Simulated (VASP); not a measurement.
# HgB2O4 (I-4) in VASP: a series of runs

The runs below take HgB2O4 through single point, relaxation of cell and atoms, with PBEsol.

Everything below comes from runs of VASP 6.6.1. Logs are shortened: lines on timing, memory, paths and dates and some standing lists are left out, and cuts for length are marked.

## (1) The cell of the first run

Symmetry: I-4, No. 82, tetragonal system. Conventional cell: a = 4.502 Å, b = 4.502 Å, c = 6.628 Å, α = 90.00°, β = 90.00°, γ = 90.00°. Within 2.0 Å of B (site symmetry -4) lie 4 O at 1.49 Å. B (site symmetry -4) has 4 O at 1.49 Å within 2.0 Å. Hg (site symmetry -4) has 12 O at 2.25 to 3.11 Å and 10 B at 2.80 to 3.31 Å within 3.4 Å. O (site symmetry 1) has 2 B at 1.49 Å within 2.0 Å.

## (2) Single point, PBEsol

INCAR reads:

```
SYSTEM = HgB2O4
ALGO     = Normal         ! electronic algorithm
EDIFF    = 1E-7           ! SCF threshold, eV
ENCUT    = 520            ! plane-wave cutoff, eV
GGA      = PS             ! functional
ISIF     = 2              ! what is computed and relaxed
ISMEAR   = 0              ! smearing method
LASPH    = .True.         ! aspherical terms in the spheres
LCHARG   = .True.         ! write CHGCAR
LELF     = .True.         ! ELF
LREAL    = .False.        ! projectors in reciprocal space
LVHAR    = .True.       
LWAVE    = .False.        ! write WAVECAR
NBANDS   = 30             ! bands
NELM     = 60             ! most SCF steps
PREC     = Accurate       ! precision mode
SIGMA    = 0.1            ! smearing width, eV
```

KPOINTS reads:

```
k-points
0
Gamma
  6 6 6
  0 0 0
```

POSCAR reads:

```
HgB2O4
1.0
   -2.2509661059      2.2509661059      3.3138321153
    2.2509661059     -2.2509661059      3.3138321153
    2.2509661059      2.2509661059     -3.3138321153
B Hg O
2 1 4
Direct
    0.7500000000      0.2500000000      0.5000000000
    0.5000000000      0.5000000000      0.0000000000
    0.0000000000      0.0000000000      0.0000000000
    0.5144285998      0.3809503322      0.6395687325
    0.6190496678      0.2586184003      1.1334782676
    0.7413815997      0.8748598673      0.3604312675
    0.1251401327      0.4855714002     -0.1334782676
```

Potentials or basis: VASP PAW PBE potentials, release 64 (B, Hg, O).

Run with:

```
cat potpaw_PBE.64/B/POTCAR potpaw_PBE.64/Hg/POTCAR potpaw_PBE.64/O/POTCAR > POTCAR
mpirun -np 1 vasp_std > vasp.out
```

OUTCAR:

```text
SYSTEM = HgB2O4
   EDIFF = 1E-7
   ENCUT = 520
   GGA = PS
   ISIF = 2
   ISMEAR = 0
   LASPH = .True.
   LREAL = .False.
   NELM = 60
   PREC = Accurate

 ion  position               nearest neighbor table
   1  0.750  0.250  0.500-   6 1.49   7 1.49   4 1.49   5 1.49   3 2.80   3 2.80   3 2.80   3 2.80

   2  0.500  0.500  0.000-   4 1.49   5 1.49   6 1.49   7 1.49
   3  0.000  0.000  0.000-   7 2.25   5 2.25   4 2.25   6 2.25   6 2.75   7 2.75   4 2.75   5 2.75
                             1 2.80   1 2.80   1 2.80   1 2.80
   4  0.514  0.381  0.640-   1 1.49   2 1.49   3 2.25   3 2.75
   5  0.619  0.259  0.133-   1 1.49   2 1.49   3 2.25   3 2.75
   6  0.741  0.875  0.360-   1 1.49   2 1.49   3 2.25   3 2.75
   7  0.125  0.486  0.867-   1 1.49   2 1.49   3 2.25   3 2.75

  LATTYP: Found a body centered tetragonal cell.
 ALAT       =     4.5019322118
 C/A-ratio  =     1.4721821473

  Lattice vectors:

 A1 = (  -2.2509661059,   2.2509661059,   3.3138321153)
 A2 = (   2.2509661059,  -2.2509661059,   3.3138321153)
 A3 = (   2.2509661059,   2.2509661059,  -3.3138321153)

Analysis of symmetry for initial positions (statically):
=====================================================================
 Subroutine PRICEL returns:
 Original cell was already a primitive cell.

 Routine SETGRP: Setting up the symmetry group for a
 body centered tetragonal supercell.

 Subroutine GETGRP returns: Found  4 space group operations
 (whereof  4 operations were pure point group operations)
 out of a pool of 16 trial point group operations.

The static configuration has the point symmetry S_4 .

Analysis of symmetry for dynamics (positions and initial velocities):
=====================================================================
 Subroutine PRICEL returns:
 Original cell was already a primitive cell.

 Routine SETGRP: Setting up the symmetry group for a
 body centered tetragonal supercell.

 Subroutine GETGRP returns: Found  4 space group operations
 (whereof  4 operations were pure point group operations)
 out of a pool of 16 trial point group operations.

The dynamic configuration has the point symmetry S_4 .

 Subroutine INISYM returns: Found  4 space group operations
 (whereof  4 operations are pure point group operations),
 and found     1 'primitive' translations

----------------------------------------------------------------------------------------

                                     Primitive cell

  volume of cell :      67.1627

[... 104 lines left out ...]
   ISIF   =      2    stress and relaxation
   ISYM   =      2    0-nonsym 1-usesym 2-fastsym
   POTIM  = 0.5000    time-step for ionic-motion
   TEBEG  =    0.0;   TEEND  =   0.0 temperature during run
   PSTRESS=    0.0 pullay stress
   NELECT =      42.0000    total number of electrons
   NUPDOWN=      -1.0000    fix difference up-down
   EMIN   =  10.00;   EMAX   =-10.00  energy-range for DOS
   EFERMI =   0.00;   METHOD = LEGACY
   ISMEAR =     0;   SIGMA  =   0.10  broadening in eV -4-tet -1-fermi 0-gaus
   EFERMI_NEDOS =   21; number of points for ismear=-14 and -15
   IALGO  =     38    algorithm
   IMIX   =      4    mixing-type and parameters
     AMIX     =   0.40;   BMIX     =  1.00
     AMIX_MAG =   1.60;   BMIX_MAG =  1.00
  volume/ion in A,a.u.               =       9.59        64.75
  Fermi-wavevector in a.u.,A,eV,Ry     =   1.399958  2.645538 26.665834  1.959883
  Thomas-Fermi vector in A             =   2.522966
   LORBIT       =      0    0 simple, 1 ext, 2 COOP (PROOUT), +10 PAW based schemes
   GGA     = PS    functional components
   LHFCALC =     F    Hartree Fock is set to
   AEXX    =    0.0000 exact exchange contribution
   IVDW    =     0    specifies the selected vdW correction
   LEPSILON=     F    determine dielectric tensor
   LRPA    =     F    only Hartree local field effects (RPA)
 non-spin polarized calculation
 Gauss-broadening in eV      SIGMA  =   0.10
  energy-cutoff  :      520.00
  volume of cell :       67.16
 maximum number of plane-waves:      1849
 NGX is ok and might be reduce to    36
   NGX = 17   NGY = 17   NGZ = 17

 number of electron      42.0000002 magnetization

 Free energy of the ion-electron system (eV)
  ---------------------------------------------------
  ext. energy  EPLUGINS =         0.00000000
  ---------------------------------------------------
  free energy    TOTEN  =       -48.02973396 eV

  energy without entropy =      -48.02973396  energy(sigma->0) =      -48.02973396

 E-fermi :   2.8200     XC(G=0): -11.3181

 val. band max:        2.3962911460   @ k =   0.5000   0.0000   0.0000
 cond. band min:       4.3930824911   @ k =   0.0000   0.0000   0.0000
 fundamental gap:      1.9967913451
 Fermi energy:         2.8199732355

 k-point     1 :       0.0000    0.0000    0.0000
  band No.  band energies     occupation
      1     -18.4734      2.00000
      2     -15.5578      2.00000
      3     -15.5578      2.00000
      4     -15.3266      2.00000
      5      -7.9562      2.00000
      6      -5.3716      2.00000
[... 781 lines left out ...]
     29      14.2546      0.00000
     30      15.2715      0.00000

 [... further k-points ...]

------------------------ aborting loop because EDIFF is reached ----------------------------------------

  FORCE on cell =-STRESS in cart. coord.  units (eV):
  Direction    XX          YY          ZZ          XY          YZ          ZX
  --------------------------------------------------------------------------------------
  -------------------------------------------------------------------------------------
  Total        0.5534133      0.5534133      0.2807148      0.0000001     -0.0000000      0.0000000
  in kB       13.2017580     13.2017580      6.6964944      0.0000031     -0.0000000      0.0000000
  external PRESSURE =      11.0333368 kB  Pullay stress =       0.0000000 kB

 VOLUME and BASIS-vectors are now :
 -----------------------------------------------------------------------------
  energy-cutoff  :      520.00
  volume of cell :       67.16
      direct lattice vectors                 reciprocal lattice vectors
    -2.250966106  2.250966106  3.313832115     0.000000000  0.222126845  0.150882719
     2.250966106 -2.250966106  3.313832115     0.222126845  0.000000000  0.150882719
     2.250966106  2.250966106 -3.313832115     0.222126845  0.222126845  0.000000000

 POSITION                                       TOTAL-FORCE (eV/Angst)
 -----------------------------------------------------------------------------------
      0.00000      2.25097      1.65692        -0.000000      0.000000      0.000000
      0.00000      0.00000      3.31383        -0.000000      0.000000      0.000000
      0.00000      0.00000      0.00000        -0.000000      0.000000      0.000000
      1.13919      1.74010      0.84771         0.028678      0.022720      0.020299
     -0.51086      1.11177      2.46612         0.022720     -0.028678     -0.020299
      1.11177      0.51086      4.16154        -0.028678     -0.022720      0.020299
      2.76183      1.13919     -0.84771        -0.022720      0.028678     -0.020299
 -----------------------------------------------------------------------------------
    total drift:                               -0.000001      0.000000     -0.000001

  FREE ENERGIE OF THE ION-ELECTRON SYSTEM (eV)
  ---------------------------------------------------
  free  energy   TOTEN  =       -48.0297339623 eV

  energy  without entropy=      -48.0297339623  energy(sigma->0) =      -48.02973396
```

OSZICAR:

```text
N       E                     dE             d eps       ncg     rms          rms(c)
DAV:   1     0.295719786128E+03    0.29572E+03   -0.23358E+04  2192   0.138E+03
DAV:   2    -0.335284482826E+02   -0.32925E+03   -0.31517E+03  2424   0.351E+02
DAV:   3    -0.527027359994E+02   -0.19174E+02   -0.19043E+02  2664   0.901E+01
DAV:   4    -0.528897331095E+02   -0.18700E+00   -0.18683E+00  2712   0.935E+00
DAV:   5    -0.528912388628E+02   -0.15058E-02   -0.15055E-02  2678   0.789E-01    0.161E+01
DAV:   6    -0.481211588281E+02    0.47701E+01   -0.12749E+01  3000   0.349E+01    0.109E+01
DAV:   7    -0.480876529299E+02    0.33506E-01   -0.15670E+00  2556   0.835E+00    0.754E+00
DAV:   8    -0.480426162330E+02    0.45037E-01   -0.32885E-01  2780   0.410E+00    0.937E-01
DAV:   9    -0.480290114091E+02    0.13605E-01   -0.58871E-02  2836   0.230E+00    0.239E-01
DAV:  10    -0.480297395375E+02   -0.72813E-03   -0.79240E-03  2548   0.631E-01    0.149E-01
DAV:  11    -0.480297134168E+02    0.26121E-04   -0.30635E-04  2754   0.125E-01    0.905E-02
DAV:  12    -0.480297237395E+02   -0.10323E-04   -0.18721E-04  2408   0.895E-02    0.295E-02
DAV:  13    -0.480297334817E+02   -0.97423E-05   -0.13819E-05  2538   0.251E-02    0.318E-03
DAV:  14    -0.480297338288E+02   -0.34704E-06   -0.43017E-07  2766   0.410E-03    0.131E-03
DAV:  15    -0.480297339548E+02   -0.12605E-06   -0.11892E-07  2066   0.314E-03    0.582E-04
DAV:  16    -0.480297339623E+02   -0.74801E-08   -0.51065E-08  1934   0.212E-03
   1 F= -.48029734E+02 E0= -.48029734E+02  d E =-.167219E-10
```

It took 100 s on 1 thread of Intel Xeon 6975P-C (Granite Rapids), shared host; peak memory 0.24 GiB.

What came out:

- Free energy: -48.0297 eV
- Pressure: 1.1 GPa
- Largest force: 0.042 eV/Å
- Band gap on the k mesh: 2.00 eV (least direct gap 2.85 eV)

Forces on the atoms (eV/Å):
```
B    0.000  0.000  0.000
B    0.000  0.000  0.000
Hg   0.000  0.000  0.000
O    0.029  0.023  0.020
O    0.023 -0.029 -0.020
O   -0.029 -0.023  0.020
O   -0.023  0.029 -0.020
```

Stress tensor (GPa, compression positive):
```
1.32 0.00 0.00
0.00 1.32 0.00
0.00 0.00 0.67
```

Levels at points of the mesh, in eV from the valence-band top:
```
           k point  band 18  band 19  band 20  band 21  band 22  band 23  band 24  band 25
(0.00, 0.00, 0.00)    -1.63    -1.05    -0.85    -0.85     2.00     7.11     9.71     9.71
(0.50, 0.00, 0.00)    -1.64    -1.30    -0.81     0.00     3.84     7.38     9.01     9.67
(0.50, 0.50, 0.00)    -1.77    -0.77    -0.65    -0.39     3.72     8.05     9.48    10.11
(0.50, 0.50, 0.50)    -2.59    -1.04    -0.68    -0.68     4.44     7.85     8.72     8.72
```

Caveat: the PAW data sets were made with another functional, which shifts forces and pressure a little; spin-orbit coupling is left out, which moves the levels of the heavy elements.

## (3) Relaxation of cell and atoms, PBEsol

This run uses another cell than the first one, of 10.98 Å³/atom.

INCAR reads:

```
SYSTEM = HgB2O4
ALGO = Normal
EDIFF = 1E-6
EDIFFG = -0.05
ENCUT = 600
GGA = PS
IBRION = 2
ISIF = 3
ISMEAR = 0
LASPH = .True.
LCHARG = .False.
LREAL = .False.
LWAVE = .False.
NELM = 60
NSW = 100
PREC = Accurate
SIGMA = 0.1
```

KPOINTS is that of step 2.

POSCAR reads:

```
HgB2O4
1.0
   -2.1094400000      2.1094400000      4.3184300000
    2.1094400000     -2.1094400000      4.3184300000
    2.1094400000      2.1094400000     -4.3184300000
B Hg O
2 1 4
Direct
    0.7500000000      0.2500000000      0.5000000000
    0.5000000000      0.5000000000      0.0000000000
    0.0000000000      0.0000000000      0.0000000000
    0.3670000000      0.4070000000      0.5000000000
    0.5930000000      0.0930000000      0.9600000000
    0.9070000000      0.8670000000      0.5000000000
    0.1330000000      0.6330000000      0.0400000000
```

Potentials or basis: VASP PAW PBE potentials, release 64 (B, Hg, O).

Run with:

```
cat potpaw_PBE.64/B/POTCAR potpaw_PBE.64/Hg/POTCAR potpaw_PBE.64/O/POTCAR > POTCAR
mpirun -np 1 vasp_std > vasp.out
```

Wall time 24 min (1 thread of Intel Xeon 6975P-C (Granite Rapids), shared host); peak memory 0.33 GiB.

Results (log left out):

- Free energy: -48.0622 eV
- Relaxed volume: 9.64 Å³/atom
- Relaxed cell: a = 4.607 Å, b = 4.607 Å, c = 4.607 Å, α = 121.50°, β = 121.50°, γ = 87.42°
- Space group after relaxing (to 0.1 Å): I-4 (No. 82)
- Energy gained by relaxing: 2048.6 meV/atom
- Ionic steps: 13
- Pressure after relaxing: 0.1 GPa
- Largest force after relaxing: 0.047 eV/Å
- Band gap on the k mesh: 1.97 eV (least direct gap 2.80 eV)

Forces in eV/Å, atoms in the order of the input:
```
B    0.000  0.000  0.000
B    0.000  0.000  0.000
Hg   0.000  0.000  0.000
O   -0.022 -0.028 -0.031
O   -0.028  0.022  0.031
O    0.022  0.028 -0.031
O    0.028 -0.022  0.031
```

Stress tensor (GPa, compression positive):
```
 0.43  0.00  0.00
 0.00  0.43  0.00
 0.00  0.00 -0.48
```

The path:
```
step  energy change (eV)  largest force (eV/Å)  pressure (GPa)  volume (Å³)
   1              0.0000                9.7758           -0.22        76.86
   2             -7.5477                4.3186          -28.37        76.69
   3             -7.6239                4.0466          -29.20        76.71
   4            -10.2876                5.5731           49.22        56.60
   5            -11.1367                4.3010           11.11        62.15
   6            -13.5287                2.4690           24.75        61.14
   7            -13.5300                2.4287           24.55        61.16
   8            -13.8315                2.2576          -12.83        72.23
   9            -14.2621                0.7375            0.20        67.04
  10            -14.3228                0.2848           -1.95        67.96
  11            -14.3258                0.3142           -2.48        68.21
  12            -14.3385                0.1487            1.11        67.23
  13            -14.3404                0.0474            0.13        67.49
```

Final structure:
```
B Hg O
1.0
    -2.25101    2.25101    3.32979
     2.25101   -2.25101    3.32979
     2.25101    2.25101   -3.32979
B Hg O
2 1 4
Direct
  0.75000 0.25000 0.50000
  0.50000 0.50000 0.00000
  0.00000 0.00000 0.00000
  0.51588 0.38192 0.64113
  0.61808 0.25921 0.13396
  0.74079 0.87475 0.35887
  0.12525 0.48412 0.86604
```

Levels at points of the mesh, in eV from the valence-band top:
```tsv
k point	band 17	band 18	band 19	band 20	band 21	band 22	band 23	band 24	band 25
(0.00, 0.00, 0.00)	-1.67	-1.64	-1.05	-0.84	-0.84	1.97	7.11	9.68	9.68
(0.50, 0.00, 0.00)	-2.33	-1.62	-1.28	-0.79	0.00	3.79	7.36	9.00	9.67
(0.50, 0.50, 0.00)	-2.50	-1.73	-0.77	-0.62	-0.39	3.69	8.05	9.47	10.10
(0.50, 0.50, 0.50)	-2.68	-2.56	-1.04	-0.64	-0.64	4.38	7.83	8.73	8.73
```

Caveat: the PAW data sets were made with another functional, which shifts forces and pressure a little; spin-orbit coupling is left out, which moves the levels of the heavy elements; the relaxation stopped at a loose force limit of 0.05 eV/Å, so its end isn't a converged minimum.
